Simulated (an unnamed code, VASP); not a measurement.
# Cross-check of PdS2 between VASP and the unnamed code

Wanted: the spread between two codes on one cell, functional and k mesh. The cell is taken from a series of runs on this material, whose earlier steps may have relaxed, scaled, displaced or heated it; both programs get it as it stands.

Method: plane waves, with VASP 6.6.1 beside it; PBE, in the unnamed code.

## (1) The structure

The cell holds 3 atoms: 1 Pd and 2 S. Its edges and angles: a = 3.908 Å, b = 3.937 Å, c = 30.000 Å, α = 90.0°, β = 90.0°, γ = 119.8°. Vacuum lies along c.

## (2) the unnamed code: zone-centre phonons, PBE, pair 1

The unnamed code runs on its PAW soft_1 files.

Second derivatives magnify differences that forces hide, and they need a tight electronic threshold.

File input.yaml:

```yaml
crystal:
  lattice:
    - [3.9077347186, 0.0, 0.0]
    - [-1.9538673593, 3.4180395129, 0.0]
    - [0.0, 0.0, 30.0]
  atoms:
    - { symbol: Pd, position: [0.3423784077, 0.6847568155, 0.3333333333] }
    - { symbol: S, position: [0.6621441295, 0.3242882589, 0.3679222882] }
    - { symbol: S, position: [0.6621441295, 0.3242882589, 0.2987443785] }
  periodic: [true, true, false]
kpoints:
  mp_grid: { grid: [12, 12, 1] }
hamiltonian:
  xc: pbe
  pseudopotentials: { kind: paw, paw: { folder: soft_1 } }
scf:
  occupations: { method: methfessel_paxton, width: 0.2 }
output:
  eigenvalues: true
phonons:
  method: dfpt
```

On the command line:

```bash
$ dft run input.yaml --threads 4 --pin off --max-ram 16384MiB --backend cpu --events-out ev --progress --plain --runs-dir out
```

Numbers of over 12 decimals in the logs are rounded to 6 here.

What it wrote:

```text
zone centre: on kpoints.mp_grid the ground state, and the responses unless they are solved on pairs of k-points, stand on 43 of the mesh's 144 k-points, reduced under 2 symmetry operations, with k and −k counted as one. Each operation leaves every solved displacement unchanged or reverses it
Engine: dft, aarch64-unknown-linux-gnu
Pseudopotentials: kind: paw
Pseudopotential: Pd, paw, valence charge 18, recommended cutoff 420 eV (normal), soft_1/Pd.paw
Pseudopotential: S, paw, valence charge 6, recommended cutoff 420 eV (normal), soft_1/S.paw
Functional definition: PBE
  parameter kappa = 0.804
  parameter beta = 0.066725
  exchange = pbe_x(kappa = kappa, mu = beta*pi^2/3)
  correlation = pbe_c(beta = beta)
Crystal: 3 atoms, lattice volume = 400.704 Å³
Basis set: ecut = 420 eV, 7913 PW (Γ), exchange–correlation on 54×54×432 points (8 copies of the dense FFT grid, shifted against one another)
Bands: 19, of which v1, the nominal top of the filled ones, is band 15 counted from 1 (14 counted from 0)
Symmetry: 4 space group operations
k-points: 43 of 144 (irreducible under 2 space group operations, time reversal used)
Non-local potential: Pd, projectors of the file, l = 0: 2, l = 1: 2, l = 2: 2, l = 3: 1
Non-local potential: S, projectors of the file, l = 0: 2, l = 1: 2, l = 2: 1
PAW form: soft (Blöchl's): semilocal exchange-correlation on the pseudo side does not see the compensation charge
PAW one-centre angular grid: Pd, 590 points (default); XC on 64 Gauss nodes
PAW one-centre angular grid: S, 110 points (default); XC on 64 Gauss nodes
Initial density: superposition of atomic densities (neutral atoms: chi_scale 0, normalization atom)
Initial wavefunctions: pseudopotential atomic-orbital guess
Functional: x = pbe(κ = 0.804, μ = 0.219515), c = pbe(β = 0.066725)
SCF iter   1: F=—  HF=-8779.551628 eV  |F-HF|=—  |Δ(HF+E_count)|=         —  Δρ=5.71e-2  dr2=2.06e1  ethr=3.10e-3  ⟨swp⟩=13.2  Hψ=7529  notcnv=0
preconditioner: auto → LDOS  [metal: Δε(μ)=0.076 eV  Ē_g=8.192 eV  σ=0.200 eV  W_gap=0.31  n_scr=16 (ndim 8)  ℏωp=8.7 eV  f_vac=0.803  D(μ)=1.87/eV (n_scr^D=8)  β→1.0]
SCF iter   2: F=—  HF=-8777.573505 eV  |F-HF|=—  |Δ(HF+E_count)|=    1.98e0  S|Δr|=    0.00e0  Δρ=3.09e-2  dr2=2.35e0  ethr=3.10e-3  ⟨swp⟩=4.4  Hψ=2592  notcnv=0
SCF iter   3: F=—  HF=-8776.870472 eV  |F-HF|=—  |Δ(HF+E_count)|=   7.03e-1  S|Δr|=    0.00e0  Δρ=5.92e-3  dr2=1.36e-1  ethr=3.10e-3  ⟨swp⟩=3.3  Hψ=2387  notcnv=0
SCF iter   4: F=—  HF=-8776.831763 eV  |F-HF|=—  |Δ(HF+E_count)|=   3.87e-2  S|Δr|=    0.00e0  Δρ=1.45e-3  dr2=1.52e-2  ethr=4.52e-4  ⟨swp⟩=3.2  Hψ=2319  notcnv=0
SCF iter   5: F=—  HF=-8776.827445 eV  |F-HF|=—  |Δ(HF+E_count)|=   4.32e-3  S|Δr|=    0.00e0  Δρ=2.54e-4  dr2=2.60e-4  ethr=5.05e-5  ⟨swp⟩=2.8  Hψ=1528  notcnv=0
SCF iter   6: F=—  HF=-8776.827632 eV  |F-HF|=—  |Δ(HF+E_count)|=   1.87e-4  S|Δr|=    0.00e0  Δρ=8.20e-5  dr2=2.26e-5  ethr=8.67e-7  ⟨swp⟩=3.6  Hψ=2116  notcnv=0
SCF iter   7: F=—  HF=-8776.827713 eV  |F-HF|=—  |Δ(HF+E_count)|=   8.17e-5  S|Δr|=    0.00e0  Δρ=2.30e-5  dr2=8.77e-7  ethr=7.52e-8  ⟨swp⟩=2.7  Hψ=1523  notcnv=0
SCF iter   8: F=—  HF=-8776.827804 eV  |F-HF|=—  |Δ(HF+E_count)|=   9.10e-5  S|Δr|=    0.00e0  Δρ=5.55e-6  dr2=1.09e-7  ethr=2.92e-9  ⟨swp⟩=3.6  Hψ=2066  notcnv=0
SCF iter   9: F=—  HF=-8776.827805 eV  |F-HF|=—  |Δ(HF+E_count)|=   7.89e-7  S|Δr|=    0.00e0  Δρ=1.18e-6  dr2=5.83e-9  ethr=3.63e-10  ⟨swp⟩=3.2  Hψ=1758  notcnv=0
SCF iter  10: F=—  HF=-8776.827805 eV  |F-HF|=—  |Δ(HF+E_count)|=   1.73e-8  S|Δr|=    0.00e0  Δρ=2.19e-7  dr2=1.20e-10  ethr=1.94e-11  ⟨swp⟩=3.2  Hψ=1742  notcnv=0
SCF iter  11: F=—  HF=-8776.827805 eV  |F-HF|=—  |Δ(HF+E_count)|=   4.13e-9  S|Δr|=    0.00e0  Δρ=6.12e-8  dr2=1.14e-11  ethr=1.00e-12  ⟨swp⟩=19.4  Hψ=7745  notcnv=0
SCF iter  12: F=-8776.827805 eV  HF=-8776.827805 eV  |F-HF|=2.69e-10  |Δ(HF+E_count)|=   1.30e-9  S|Δr|=    0.00e0  Δρ=1.43e-8  dr2=6.62e-13  ethr=1.00e-12  ⟨swp⟩=9.3  Hψ=5015  notcnv=0
SCF 1 converged in 12 iterations: F = -8776.827805 eV  dr2 = 6.62e-13
  greatest PAW one-centre occupation: 1.000 electrons in one spin orbital (limit 2), on the Pd atom at site 0 (counted from 0), in its partial waves of l = 0
DFPT response loops at Γ: preconditioner auto → none (partly filled bands, converged f_vac=0.810); β = 0.50; Broyden in place of MSR1
SCF converged after 12 iterations
Stability not checked: this state was not tested for a lower state beside it, because cold or Methfessel-Paxton smearing, or corrected tetrahedra, fill the levels in a way that the test cannot read (fill_not_monotonic; see scf.lower_state_search)
Free energy (F): -8776.827805 eV
Harris-Foulkes:  -8776.827805 eV  (|F-HF|=2.69e-10)
Internal energy: -8776.831683 eV  (E = F + TS)
E sigma→0 (E₀):  -8776.828775 eV
Entropy (-TS):   0.003878 eV (1.293 meV/atom)
Fermi energy:    -4.175480 eV
--- Per-component energies (eV) ---
  E_band       = -719.804213
  E_kinetic    = 657.160065
  E_local      = -43061.970572  (includes V_loc(G=0)·N_el)
  E_nonlocal   = 441.525864
  E_hartree    = 21013.732740
  E_xc         = -313.713790
  E_vxc        = -337.086195  (∫ρ·V_xc dr)
  E_paw        = -5028.621121  (= ΣΔE_a)
  E_vpaw       = -446.899154  (= ΣTr[D̂ρ^β])
  E_aug_tail   = 0.000234  (compensation charges beyond the density's cutoff)
  E_ewald      = 17515.054896
  E_smearing   = 0.003878  (= −TS)
  E_closure    = -0.000000  (closes the sum)
  Σ components = -8776.827805   (vs F -8776.827805, Δ=0.00e0)
--- Band table (eV; the first three rows and the last of 43) ---
  k-point 0: bands = [... 11 lower, -6.1512, -4.4065, -4.3805, -4.1067, -3.9032, -2.9930, -2.6541, -0.3441]
  k-point 1: bands = [... 11 lower, -6.1939, -4.6812, -4.3358, -4.2704, -4.0813, -2.9262, -2.3163, -0.2675]
  k-point 2: bands = [... 11 lower, -6.3343, -5.2598, -4.6913, -4.4998, -4.1527, -2.7423, -1.6350, -0.0442]
  k-point 42: bands = [... 11 lower, -6.9681, -6.7826, -6.1258, -5.9841, -3.4375, -1.9576, 1.2220, 1.3276]
--- Phonons (Γ-DFPT): 6 representative perturbations + reference, on 43 of 144 k-points (Σ response iterations 28) ---
  k mesh reduced under 2 symmetry operations, with k and −k counted as one. Each operation leaves every solved displacement unchanged or reverses it
  ASR residual: 5.447e-5 → 0.000e0 eV/Å²; symmetrization residual: 3.713e-6 eV/Å²
  ASR residual per site (eV/Å²): 5.45e-5 2.49e-5 2.49e-5
  Γ frequencies (cm⁻¹): -146.75 0.00 0.00 0.00 111.96 141.83 168.00 187.70 489.86
  non-analytic LO–TO correction: not included (Born effective charges unavailable; polar crystals: no LO–TO splitting at Γ)
```

Wall time 89 s (4 threads of Arm Neoverse V1, shared host); peak memory 1.4 GiB.

Reading the cycles: dr2 is the Hartree energy of the density residual (eV), the measure of convergence; HF is the Harris–Foulkes estimate of the energy, which meets the free energy F at convergence.

(Part 1 of 3 ends here.)

[Lines on the potential files, build, host, timing and source positions are cut from VASP's logs without a mark.]

[Logs are printed without paths, hosts, clocks, repeated set-up lines and the standing remarks that a program may print on its own settings, such as how far it seeks lower states.]

[Hosts, paths, dates, database ids (printed as entryN), source tags and the programs' standing remarks are cut or masked in the printed files.]

[VASP runs that did not converge can be left out without a line of their own.]
